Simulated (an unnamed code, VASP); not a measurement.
# Cross-check of TePtS between VASP and the unnamed code

Wanted: the spread between two codes on one cell, functional and k mesh. The cell is taken from a series of runs on this material, whose earlier steps may have relaxed, scaled, displaced or heated it; both programs get it as it stands.

Method: plane waves, with VASP 6.6.1 beside it; PBE, in the unnamed code.

### 1. The starting structure

The cell holds 3 atoms: 1 Pt, 1 S and 1 Te. Cell: a = 3.811 Å, b = 3.782 Å, c = 30.000 Å, α = 90.0°, β = 90.0°, γ = 120.2°. Vacuum lies along c.

### 2. The unnamed code: zone-centre phonons, PBE, pair 1

The unnamed code runs on its PAW soft_1 files.

Second derivatives magnify differences that forces hide, and they need a tight electronic threshold.

File input.yaml:

```yaml
crystal:
  lattice:
    - [3.8106982977, 0.0, 0.0]
    - [-1.9053491489, 3.2671599167, 0.0]
    - [0.0, 0.0, 30.0]
  atoms:
    - { symbol: Pt, position: [0.0002389801, 0.0004779602, 0.3350337825] }
    - { symbol: S, position: [0.3342405351, 0.6684810701, 0.3748924935] }
    - { symbol: Te, position: [0.6655204849, 0.3310409697, 0.2867403906] }
  periodic: [true, true, false]
kpoints:
  mp_grid: { grid: [9, 9, 1] }
hamiltonian:
  xc: pbe
  pseudopotentials: { kind: paw, paw: { folder: soft_1 } }
scf:
  occupations: { method: fixed }
output:
  eigenvalues: true
phonons:
  method: dfpt
```

On the command line:

```bash
$ dft run input.yaml --threads 4 --pin off --max-ram 16384MiB --backend cpu --events-out ev --progress --plain --runs-dir out
```

Numbers of over 12 decimals in the logs are rounded to 6 here.

The log of the run:

```text
zone centre: on kpoints.mp_grid the ground state, and the responses unless they are solved on pairs of k-points, stand on 25 of the mesh's 81 k-points, reduced under 2 symmetry operations, with k and −k counted as one. Each operation leaves every solved displacement unchanged or reverses it
Engine: dft, aarch64-unknown-linux-gnu
Pseudopotentials: kind: paw
Pseudopotential: Pt, paw, valence charge 18, recommended cutoff 420 eV (normal), soft_1/Pt.paw
Pseudopotential: S, paw, valence charge 6, recommended cutoff 420 eV (normal), soft_1/S.paw
Pseudopotential: Te, paw, valence charge 16, recommended cutoff 420 eV (normal), soft_1/Te.paw
Functional definition: PBE
  parameter kappa = 0.804
  parameter beta = 0.066725
  exchange = pbe_x(kappa = kappa, mu = beta*pi^2/3)
  correlation = pbe_c(beta = beta)
Crystal: 3 atoms, lattice volume = 373.505 Å³
Basis set: ecut = 420 eV, 7305 PW (Γ), exchange–correlation on 54×54×432 points (8 copies of the dense FFT grid, shifted against one another)
Bands: 24, of which v1, the nominal top of the filled ones, is band 20 counted from 1 (19 counted from 0)
Symmetry: 2 space group operations
k-points: 25 of 81 (time reversal used)
Non-local potential: Pt, projectors of the file, l = 0: 3, l = 1: 2, l = 2: 2, l = 3: 1
Non-local potential: S, projectors of the file, l = 0: 2, l = 1: 2, l = 2: 1
Non-local potential: Te, projectors of the file, l = 0: 2, l = 1: 2, l = 2: 2, l = 3: 1
PAW form: soft (Blöchl's): semilocal exchange-correlation on the pseudo side does not see the compensation charge
PAW one-centre angular grid: Pt, 590 points (default); XC on 64 Gauss nodes
PAW one-centre angular grid: S, 110 points (default); XC on 64 Gauss nodes
PAW one-centre angular grid: Te, 590 points (default); XC on 64 Gauss nodes
Initial density: superposition of atomic densities (neutral atoms: chi_scale 0, normalization atom)
Initial wavefunctions: pseudopotential atomic-orbital guess
Functional: x = pbe(κ = 0.804, μ = 0.219515), c = pbe(β = 0.066725)
SCF iter   1: F=—  HF=-20408.653590 eV  |F-HF|=—  |Δ(HF+E_count)|=         —  Δρ=3.21e-2  dr2=5.92e0  ethr=3.10e-3  ⟨swp⟩=7.4  Hψ=3262  notcnv=0  defer=49
preconditioner: auto → none  [insulator: Δε(μ)=1.437 eV  Ē_g=8.365 eV  n_scr=16 (ndim 8)  ℏωp=9.0 eV  f_vac=0.778  ε∞_Penn≈2.2]
SCF iter   2: F=—  HF=-20413.065713 eV  |F-HF|=—  |Δ(HF+E_count)|=    4.41e0  Δρ=5.07e-2  dr2=6.74e1  ethr=3.10e-3  ⟨swp⟩=6.3  Hψ=2140  notcnv=0  defer=46  recentre
SCF iter   3: F=—  HF=-20408.230031 eV  |F-HF|=—  |Δ(HF+E_count)|=    4.84e0  Δρ=1.77e-2  dr2=5.49e0  ethr=3.10e-3  ⟨swp⟩=6.1  Hψ=2096  notcnv=0  defer=50
SCF iter   4: F=—  HF=-20407.693028 eV  |F-HF|=—  |Δ(HF+E_count)|=   5.37e-1  Δρ=1.15e-2  dr2=4.28e-1  ethr=3.10e-3  ⟨swp⟩=4.1  Hψ=1147  notcnv=0  defer=50
SCF iter   5: F=—  HF=-20407.716422 eV  |F-HF|=—  |Δ(HF+E_count)|=   2.34e-2  Δρ=5.86e-3  dr2=8.52e-1  ethr=1.07e-3  ⟨swp⟩=4.4  Hψ=1347  notcnv=0  defer=50
SCF iter   6: F=—  HF=-20407.650821 eV  |F-HF|=—  |Δ(HF+E_count)|=   6.56e-2  Δρ=2.16e-3  dr2=8.19e-2  ethr=1.07e-3  ⟨swp⟩=2.8  Hψ=835  notcnv=0  defer=50
SCF iter   7: F=—  HF=-20407.649456 eV  |F-HF|=—  |Δ(HF+E_count)|=   1.36e-3  Δρ=9.67e-4  dr2=2.55e-2  ethr=2.05e-4  ⟨swp⟩=2.5  Hψ=898  notcnv=0  defer=50
SCF iter   8: F=—  HF=-20407.647695 eV  |F-HF|=—  |Δ(HF+E_count)|=   1.76e-3  Δρ=4.16e-4  dr2=2.72e-3  ethr=6.38e-5  ⟨swp⟩=2.7  Hψ=786  notcnv=0  defer=50
SCF iter   9: F=—  HF=-20407.647697 eV  |F-HF|=—  |Δ(HF+E_count)|=   2.12e-6  Δρ=1.34e-4  dr2=4.22e-4  ethr=6.79e-6  ⟨swp⟩=3.4  Hψ=1172  notcnv=0  defer=50
SCF iter  10: F=—  HF=-20407.647670 eV  |F-HF|=—  |Δ(HF+E_count)|=   2.71e-5  Δρ=4.54e-5  dr2=9.73e-6  ethr=1.06e-6  ⟨swp⟩=2.7  Hψ=1067  notcnv=0  defer=50
SCF iter  11: F=—  HF=-20407.647671 eV  |F-HF|=—  |Δ(HF+E_count)|=   5.81e-7  Δρ=2.21e-5  dr2=2.56e-6  ethr=2.43e-8  ⟨swp⟩=3.7  Hψ=1339  notcnv=0  defer=50
SCF iter  12: F=—  HF=-20407.647771 eV  |F-HF|=—  |Δ(HF+E_count)|=   1.00e-4  Δρ=1.19e-5  dr2=5.31e-6  ethr=6.39e-9  ⟨swp⟩=3.4  Hψ=1258  notcnv=0  defer=50
SCF iter  13: F=—  HF=-20407.647770 eV  |F-HF|=—  |Δ(HF+E_count)|=   4.64e-7  Δρ=3.16e-6  dr2=7.13e-8  ethr=6.39e-9  ⟨swp⟩=2.3  Hψ=832  notcnv=0  defer=50
SCF iter  14: F=—  HF=-20407.647770 eV  |F-HF|=—  |Δ(HF+E_count)|=   7.43e-9  Δρ=1.12e-6  dr2=6.19e-9  ethr=1.78e-10  ⟨swp⟩=3.6  Hψ=1263  notcnv=0  defer=50
SCF iter  15: F=—  HF=-20407.647770 eV  |F-HF|=—  |Δ(HF+E_count)|=  8.51e-10  Δρ=2.08e-7  dr2=1.36e-10  ethr=1.55e-11  ⟨swp⟩=3.5  Hψ=1301  notcnv=0  defer=50
SCF iter  16: F=-20407.647770 eV  HF=-20407.647770 eV  |F-HF|=1.46e-11  |Δ(HF+E_count)|=    0.00e0  Δρ=6.28e-8  dr2=6.42e-12  ethr=1.00e-12  ⟨swp⟩=25.2  Hψ=6793  notcnv=0
SCF 1 converged in 16 iterations: F = -20407.647770 eV  dr2 = 6.42e-12
  greatest PAW one-centre occupation: 1.000 electrons in one spin orbital (limit 2), on the Pt atom at site 0 (counted from 0), in its partial waves of l = 0
DFPT response loops at Γ: preconditioner auto → none (the input reference at scf.mixing.eps_inf says where Resta's filter doesn't serve); β = 0.50; Broyden in place of MSR1
SCF converged after 16 iterations
Free energy (F): -20407.647770 eV
Harris-Foulkes:  -20407.647770 eV  (|F-HF|=1.46e-11)
Internal energy: -20407.647770 eV  (E = F + TS)
E sigma→0 (E₀):  -20407.647770 eV
Fermi energy:    -5.506124 eV
--- Per-component energies (eV) ---
  E_band       = -1205.158601
  E_kinetic    = 872.272451
  E_local      = -76679.943397  (includes V_loc(G=0)·N_el)
  E_nonlocal   = 303.420664
  E_hartree    = 37738.546229
  E_xc         = -442.663710
  E_vxc        = -454.607842  (∫ρ·V_xc dr)
  E_paw        = -14763.583783  (= ΣΔE_a)
  E_vpaw       = -723.394229  (= ΣTr[D̂ρ^β])
  E_aug_tail   = 0.001186  (compensation charges beyond the density's cutoff)
  E_ewald      = 32564.302588
  E_smearing   = -0.000000  (= −TS)
  E_closure    = 0.000000  (closes the sum)
  Σ components = -20407.647770   (vs F -20407.647770, Δ=0.00e0)
--- Band table (eV; the first three rows and the last of 25) ---
  k-point 0: bands = [... 16 lower, -7.2292, -5.9827, -5.6124, -5.5439, -2.6703 (-2.6703°), -2.6580 (-2.6580°), -1.6216, -0.5906]
  k-point 1: bands = [... 16 lower, -7.3968, -6.1103, -5.6513, -5.5538, -3.4679, -2.8837, -1.3235, -0.2804]
  k-point 2: bands = [... 16 lower, -7.8134, -6.3362, -5.9377, -5.6121, -4.3684, -3.1423, -0.7029, -0.2914]
  k-point 24: bands = [... 16 lower, -8.0063, -7.2642, -7.0465, -5.9042, -4.3780, -3.5854, -0.2068, 0.5627]
  ° read free of the cell's end (the report's vacuum.weakly_bound_levels)
--- Phonons (Γ-DFPT): 9 representative perturbations + reference, on 25 of 81 k-points (Σ response iterations 41) ---
  k mesh reduced under 2 symmetry operations, with k and −k counted as one. Each operation leaves every solved displacement unchanged or reverses it
  ASR residual: 8.881e-5 → 0.000e0 eV/Å²; symmetrization residual: 1.645e-5 eV/Å²
  ASR residual per site (eV/Å²): 8.88e-5 4.81e-5 5.45e-5
  Γ frequencies (cm⁻¹): 0.00 0.00 0.00 167.22 167.61 177.87 242.17 246.34 287.40
  non-analytic LO–TO correction: not included (Born effective charges unavailable; polar crystals: no LO–TO splitting at Γ)
```

Run time: 79 s. Hardware: 4 threads of Arm Neoverse V1, shared host; peak memory 1.3 GiB.

The column dr2 measures how far the density is from self-consistency, as an energy; F and HF (Harris–Foulkes) agree once it is small.

(Part 1 of 3 ends here.)

[Lines on the potential files, build, host, timing and source positions are cut from VASP's logs without a mark.]

[Logs are printed without paths, hosts, clocks, repeated set-up lines and the standing remarks that a program may print on its own settings, such as how far it seeks lower states.]

[Hosts, paths, dates, database ids (printed as entryN), source tags and the programs' standing remarks are cut or masked in the printed files.]

[VASP runs that did not converge can be left out without a line of their own.]
